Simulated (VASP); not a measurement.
OSZICAR of a VASP run on InZn35O36:

OSZICAR:
```
...
RMM:   3    -0.321522085520E+03   -0.22359E-02   -0.10952E-01  1538   0.659E-01    0.417E-01
RMM:   4    -0.321520753091E+03    0.13324E-02   -0.13542E-02  1548   0.265E-01    0.239E-01
RMM:   5    -0.321520267388E+03    0.48570E-03   -0.39020E-03  1538   0.132E-01    0.652E-02
RMM:   6    -0.321520331524E+03   -0.64137E-04   -0.10246E-03  1564   0.603E-02    0.399E-02
RMM:   7    -0.321520343208E+03   -0.11683E-04   -0.24243E-04  1547   0.287E-02    0.203E-02
RMM:   8    -0.321520347967E+03   -0.47596E-05   -0.48268E-05  1135   0.128E-02
   4 F= -.32152035E+03 E0= -.32152035E+03  d E =-.121589E+00  mag=     1.0000
       N       E                     dE             d eps       ncg     rms          rms(c)
DAV:   1    -0.321520403129E+03   -0.59921E-04   -0.12332E-01  1696   0.643E-01    0.720E-02
RMM:   2    -0.321520584101E+03   -0.18097E-03   -0.20651E-03  1536   0.828E-02    0.385E-02
RMM:   3    -0.321520588090E+03   -0.39884E-05   -0.22344E-04  1475   0.293E-02    0.189E-02
RMM:   4    -0.321520585176E+03    0.29137E-05   -0.30476E-05  1026   0.114E-02
   5 F= -.32152059E+03 E0= -.32152059E+03  d E =-.121826E+00  mag=     1.0000
       N       E                     dE             d eps       ncg     rms          rms(c)
DAV:   1    -0.321522145393E+03   -0.15573E-02   -0.12945E+01  1584   0.686E+00    0.724E-01
RMM:   2    -0.321549776810E+03   -0.27631E-01   -0.30493E-01  1536   0.114E+00    0.508E-01
RMM:   3    -0.321551418511E+03   -0.16417E-02   -0.37639E-02  1536   0.419E-01    0.258E-01
RMM:   4    -0.321551165575E+03    0.25294E-03   -0.42297E-03  1560   0.153E-01    0.174E-01
RMM:   5    -0.321550980667E+03    0.18491E-03   -0.11425E-03  1534   0.803E-02    0.772E-02
RMM:   6    -0.321551010244E+03   -0.29576E-04   -0.35377E-04  1531   0.347E-02    0.385E-02
RMM:   7    -0.321550997346E+03    0.12897E-04   -0.71310E-05  1317   0.180E-02    0.204E-02
RMM:   8    -0.321551001550E+03   -0.42033E-05   -0.27800E-05  1018   0.809E-03
   6 F= -.32155100E+03 E0= -.32155100E+03  d E =-.304164E-01  mag=     1.0000
       N       E                     dE             d eps       ncg     rms          rms(c)
DAV:   1    -0.321547149975E+03    0.38474E-02   -0.37712E+00  1600   0.370E+00    0.387E-01
RMM:   2    -0.321555127939E+03   -0.79780E-02   -0.87968E-02  1536   0.609E-01    0.274E-01
RMM:   3    -0.321555596968E+03   -0.46903E-03   -0.10832E-02  1536   0.224E-01    0.138E-01
RMM:   4    -0.321555520451E+03    0.76517E-04   -0.11925E-03  1559   0.799E-02    0.955E-02
RMM:   5    -0.321555466238E+03    0.54213E-04   -0.33655E-04  1532   0.426E-02    0.401E-02
RMM:   6    -0.321555475108E+03   -0.88703E-05   -0.95289E-05  1398   0.185E-02
   7 F= -.32155548E+03 E0= -.32155548E+03  d E =-.348899E-01  mag=     1.0000
       N       E                     dE             d eps       ncg     rms          rms(c)
DAV:   1    -0.321556810697E+03   -0.13445E-02   -0.28788E+00  1640   0.325E+00    0.301E-01
RMM:   2    -0.321561624045E+03   -0.48133E-02   -0.52312E-02  1536   0.469E-01    0.205E-01
RMM:   3    -0.321561850377E+03   -0.22633E-03   -0.59640E-03  1536   0.170E-01    0.105E-01
RMM:   4    -0.321561800491E+03    0.49886E-04   -0.68518E-04  1543   0.614E-02    0.665E-02
RMM:   5    -0.321561775581E+03    0.24909E-04   -0.18923E-04  1534   0.320E-02    0.255E-02
RMM:   6    -0.321561780405E+03   -0.48242E-05   -0.52339E-05  1241   0.141E-02
   8 F= -.32156178E+03 E0= -.32156178E+03  d E =-.630530E-02  mag=     1.0000
       N       E                     dE             d eps       ncg     rms          rms(c)
DAV:   1    -0.321556181686E+03    0.55939E-02   -0.36642E+00  1624   0.367E+00    0.338E-01
RMM:   2    -0.321562296245E+03   -0.61146E-02   -0.66474E-02  1536   0.528E-01    0.230E-01
RMM:   3    -0.321562583848E+03   -0.28760E-03   -0.75773E-03  1536   0.191E-01    0.118E-01
RMM:   4    -0.321562519708E+03    0.64140E-04   -0.87570E-04  1544   0.695E-02    0.755E-02
RMM:   5    -0.321562487454E+03    0.32254E-04   -0.24398E-04  1535   0.362E-02    0.288E-02
RMM:   6    -0.321562493718E+03   -0.62633E-05   -0.68367E-05  1363   0.161E-02
   9 F= -.32156249E+03 E0= -.32156249E+03  d E =-.701861E-02  mag=     1.0000
       N       E                     dE             d eps       ncg     rms          rms(c)
DAV:   1    -0.321562125136E+03    0.36232E-03   -0.54371E-01  1672   0.141E+00    0.126E-01
RMM:   2    -0.321562993682E+03   -0.86855E-03   -0.94560E-03  1536   0.199E-01    0.848E-02
RMM:   3    -0.321563033445E+03   -0.39763E-04   -0.10735E-03  1536   0.719E-02    0.429E-02
RMM:   4    -0.321563023226E+03    0.10219E-04   -0.11797E-04  1433   0.251E-02    0.283E-02
RMM:   5    -0.321563018434E+03    0.47921E-05   -0.34592E-05  1051   0.133E-02
  10 F= -.32156302E+03 E0= -.32156302E+03  d E =-.754333E-02  mag=     1.0000
       N       E                     dE             d eps       ncg     rms          rms(c)
DAV:   1    -0.321562785345E+03    0.23788E-03   -0.22961E+00  1624   0.288E+00    0.252E-01
RMM:   2    -0.321565789745E+03   -0.30044E-02   -0.33281E-02  1536   0.371E-01    0.151E-01
RMM:   3    -0.321565912256E+03   -0.12251E-03   -0.38676E-03  1536   0.134E-01    0.775E-02
RMM:   4    -0.321565877139E+03    0.35117E-04   -0.44543E-04  1541   0.482E-02    0.477E-02
RMM:   5    -0.321565861173E+03    0.15965E-04   -0.12667E-04  1481   0.247E-02    0.141E-02
RMM:   6    -0.321565864084E+03   -0.29105E-05   -0.33478E-05  1061   0.116E-02
  11 F= -.32156586E+03 E0= -.32156586E+03  d E =-.284565E-02  mag=     1.0000
       N       E                     dE             d eps       ncg     rms          rms(c)
DAV:   1    -0.321565856443E+03    0.47304E-05   -0.91254E-03  1760   0.183E-01    0.175E-02
RMM:   2    -0.321565870449E+03   -0.14006E-04   -0.15388E-04  1460   0.252E-02    0.107E-02
RMM:   3    -0.321565871213E+03   -0.76357E-06   -0.18335E-05   933   0.923E-03    0.606E-03
RMM:   4    -0.321565871102E+03    0.11049E-06   -0.27202E-06   882   0.461E-03
  12 F= -.32156587E+03 E0= -.32156587E+03  d E =-.285267E-02  mag=     1.0000
       N       E                     dE             d eps       ncg     rms          rms(c)
DAV:   1    -0.321565316526E+03    0.55469E-03   -0.12130E+00  1584   0.209E+00    0.179E-01
RMM:   2    -0.321567395560E+03   -0.20790E-02   -0.23007E-02  1536   0.308E-01    0.117E-01
RMM:   3    -0.321567515082E+03   -0.11952E-03   -0.28849E-03  1536   0.113E-01    0.618E-02
RMM:   4    -0.321567496529E+03    0.18554E-04   -0.29545E-04  1519   0.383E-02    0.443E-02
RMM:   5    -0.321567480896E+03    0.15632E-04   -0.97520E-05  1393   0.216E-02    0.161E-02
RMM:   6    -0.321567482782E+03   -0.18854E-05   -0.22768E-05   980   0.959E-03
  13 F= -.32156748E+03 E0= -.32156748E+03  d E =-.161168E-02  mag=     1.0000
       N       E                     dE             d eps       ncg     rms          rms(c)
DAV:   1    -0.321567059874E+03    0.42102E-03   -0.32651E-01  1600   0.109E+00    0.930E-02
RMM:   2    -0.321567637362E+03   -0.57749E-03   -0.63750E-03  1536   0.161E-01    0.624E-02
RMM:   3    -0.321567669323E+03   -0.31961E-04   -0.79191E-04  1532   0.595E-02    0.341E-02
RMM:   4    -0.321567663614E+03    0.57094E-05   -0.82769E-05  1377   0.203E-02
  14 F= -.32156766E+03 E0= -.32156766E+03  d E =-.179251E-02  mag=     1.0000
       N       E                     dE             d eps       ncg     rms          rms(c)
DAV:   1    -0.321567184038E+03    0.48528E-03   -0.86106E-01  1584   0.177E+00    0.141E-01
RMM:   2    -0.321568624856E+03   -0.14408E-02   -0.15454E-02  1536   0.250E-01    0.719E-02
RMM:   3    -0.321568708664E+03   -0.83808E-04   -0.18721E-03  1536   0.931E-02    0.415E-02
RMM:   4    -0.321568703727E+03    0.49368E-05   -0.19962E-04  1487   0.318E-02    0.288E-02
RMM:   5    -0.321568695886E+03    0.78417E-05   -0.52635E-05  1263   0.166E-02
  15 F= -.32156870E+03 E0= -.32156870E+03  d E =-.103227E-02  mag=     1.0000
       N       E                     dE             d eps       ncg     rms          rms(c)
DAV:   1    -0.321566276662E+03    0.24271E-02   -0.14585E+00  1584   0.230E+00    0.187E-01
RMM:   2    -0.321568751391E+03   -0.24747E-02   -0.26535E-02  1536   0.327E-01    0.985E-02
RMM:   3    -0.321568899458E+03   -0.14807E-03   -0.32174E-03  1536   0.122E-01    0.544E-02
RMM:   4    -0.321568892068E+03    0.73899E-05   -0.33730E-04  1508   0.403E-02    0.393E-02
RMM:   5    -0.321568878903E+03    0.13165E-04   -0.91618E-05  1395   0.207E-02    0.116E-02
RMM:   6    -0.321568880959E+03   -0.20561E-05   -0.21366E-05   967   0.946E-03
  16 F= -.32156888E+03 E0= -.32156888E+03  d E =-.121735E-02  mag=     1.0000
       N       E                     dE             d eps       ncg     rms          rms(c)
DAV:   1    -0.321568764623E+03    0.11428E-03   -0.11982E-01  1616   0.659E-01    0.533E-02
RMM:   2    -0.321568959355E+03   -0.19473E-03   -0.20942E-03  1536   0.926E-02    0.265E-02
RMM:   3    -0.321568971173E+03   -0.11818E-04   -0.25546E-04  1466   0.343E-02    0.144E-02
RMM:   4    -0.321568970540E+03    0.63288E-06   -0.26239E-05   997   0.113E-02
  17 F= -.32156897E+03 E0= -.32156897E+03  d E =-.130693E-02  mag=     1.0000
       N       E                     dE             d eps       ncg     rms          rms(c)
DAV:   1    -0.321568022557E+03    0.94862E-03   -0.79556E-01  1584   0.171E+00    0.145E-01
RMM:   2    -0.321569330738E+03   -0.13082E-02   -0.14124E-02  1536   0.240E-01    0.837E-02
RMM:   3    -0.321569402333E+03   -0.71594E-04   -0.17226E-03  1536   0.892E-02    0.435E-02
RMM:   4    -0.321569394028E+03    0.83044E-05   -0.17795E-04  1449   0.299E-02    0.310E-02
RMM:   5    -0.321569385856E+03    0.81723E-05   -0.53296E-05  1254   0.161E-02
  18 F= -.32156939E+03 E0= -.32156939E+03  d E =-.415316E-03  mag=     1.0000
```

**Question.** Which electronic solver shows in the log?

**Answer.** Both blocked Davidson (DAV) and RMM-DIIS (RMM): each ionic step that the log shows from its start opens with Davidson and goes on with RMM-DIIS. This is the pattern of ALGO = Fast, which the INCAR had.

**Question.** How was spin treated?

**Answer.** Collinear spin (ISPIN = 2): the summary line carries one mag value, 1.00 μB in the cell.

**Question.** Can the final energy be trusted as converged?

**Answer.** The calculation finished and met its thresholds. It stopped with EDIFF = 1E-5, NELM = 100, NSW = 60 and EDIFFG = -0.03 after 18 ionic steps (PBE GGA, plane waves, VASP's PBE PAW potentials (set 64)).  The supercell is sampled at Γ alone, which is coarse: total energies, pressure and levels can be off, energies of defects by several tenths of an eV.

The cell is a supercell with a defect, built from ZnO (wurtzite): In_Zn. The total moment is imposed (NUPDOWN), so this need not be the lowest spin state.
